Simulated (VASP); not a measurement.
VASP ran on this input.

**INCAR**
```
SYSTEM = Ho
PREC = Accurate
ENCUT = 400
EDIFF = 1E-6
NELM = 100
ALGO = Normal
LREAL = .FALSE.
LASPH = .TRUE.
ISMEAR = 1
SIGMA = 0.1
GGA = PE
LMAXMIX = 6
LWAVE = .FALSE.
LCHARG = .FALSE.
ISIF = 2
IBRION = 2
NSW = 0
EDIFFG = -0.01
```

### POSCAR
```
Ho
1
    1.7900000000    -3.1003710000     0.0000000000
    1.7900000000     3.1003710000     0.0000000000
    0.0000000000     0.0000000000     5.6200000000
Ho
2
Direct
  0.3587890020   0.7082501042   0.2500000000
  0.6666670000   0.3333330000   0.7500000000
```

KPOINTS:
```
Automatic mesh
0
Gamma
9 9 5
0 0 0
```

POTCAR, in this order: Ho_3 (PBE.64 set). Program: vasp_std.

### Question
Does this input run properly? What does VASP do?

### Answer
There is a fault: NSW = 0, so the ions never move. The run ends without an error. Against the sound run, the energy per atom (σ→0) goes up by 0.007 eV/atom; the pressure rises by 0.05 GPa; the largest force increases by 0.201 eV/Å.

standard output:
```
 POSCAR found type information on POSCAR Ho
 POSCAR found :  1 types and       2 ions
 Reading from existing POTCAR
 Reading from existing POTCAR
 LDA part: xc-table for (Slater+PW92), standard interpolation
 POSCAR, INCAR and KPOINTS ok, starting setup
 WAVECAR not read
 entering main loop
       N       E                     dE             d eps       ncg     rms          rms(c)
DAV:   1     0.595270707036E+02    0.59527E+02   -0.76211E+03  3795   0.108E+03
DAV:   2    -0.533133248318E+01   -0.64858E+02   -0.63593E+02  4731   0.462E+02
DAV:   3    -0.883613716782E+01   -0.35048E+01   -0.33228E+01  5454   0.757E+01
DAV:   4    -0.899673666552E+01   -0.16060E+00   -0.15167E+00  5522   0.104E+01
DAV:   5    -0.900102890408E+01   -0.42922E-02   -0.42599E-02  5342   0.176E+00    0.240E+01
DAV:   6    -0.900257220546E+01   -0.15433E-02   -0.25145E-02  5376   0.208E+00    0.143E+01
DAV:   7    -0.901146595124E+01   -0.88937E-02   -0.45579E-02  5147   0.289E+00    0.292E-01
DAV:   8    -0.901120294666E+01    0.26300E-03   -0.27542E-03  4768   0.569E-01    0.629E-02
DAV:   9    -0.901121976995E+01   -0.16823E-04   -0.20567E-04  5402   0.166E-01    0.325E-02
DAV:  10    -0.901121343873E+01    0.63312E-05   -0.27211E-05  5389   0.549E-02    0.410E-02
DAV:  11    -0.901121414086E+01   -0.70213E-06   -0.20428E-06  3492   0.163E-02
   1 F= -.90112141E+01 E0= -.90109794E+01  d E =-.704254E-03
```

**OUTCAR**
```
------------------------ aborting loop because EDIFF is reached ----------------------------------------
  FORCE on cell =-STRESS in cart. coord.  units (eV):
  Direction    XX          YY          ZZ          XY          YZ          ZX
  --------------------------------------------------------------------------------------
  Total        0.2092925      0.0564044      0.0101233      0.1783850      0.0000000      0.0000000
  in kB        5.3756544      1.4487396      0.2600154      4.5817965      0.0000000      0.0000000
  external PRESSURE =       2.3614698 kB  Pullay stress =       0.0000000 kB
  volume of cell :       62.38
      direct lattice vectors                 reciprocal lattice vectors
     1.790000000 -3.100371000  0.000000000     0.279329609 -0.161271022  0.000000000
     1.790000000  3.100371000  0.000000000     0.279329609  0.161271022  0.000000000
     0.000000000  0.000000000  5.620000000     0.000000000  0.000000000  0.177935943
 POSITION                                       TOTAL-FORCE (eV/Angst)
 -----------------------------------------------------------------------------------
      1.91000      1.08346      1.40500        -0.188522     -0.084040      0.000000
      1.79000     -1.03346      4.21500         0.188522      0.084040     -0.000000
 -----------------------------------------------------------------------------------
    total drift:                               -0.000001      0.000001      0.000000
  FREE ENERGIE OF THE ION-ELECTRON SYSTEM (eV)
  ---------------------------------------------------
  free  energy   TOTEN  =        -9.0112141409 eV

  energy  without entropy=       -9.0105098865  energy(sigma->0) =       -9.01097939
```
(Selected blocks of OUTCAR.)

To mend it, set NSW = 40.

The mended run (PBE GGA, plane waves, VASP's PBE PAW potentials (set 64)) converges, and its OSZICAR ends with
```
   5 F= -.90247188E+01 E0= -.90251910E+01  d E =-.135046E-01
```

The compound is Ho in the hcp structure. The cell was not relaxed at this level, atoms are displaced from their ideal sites. The 4f electrons are frozen in the core of the lanthanide potential, so 4f levels, which can set the real gap, and their magnetism are missing.
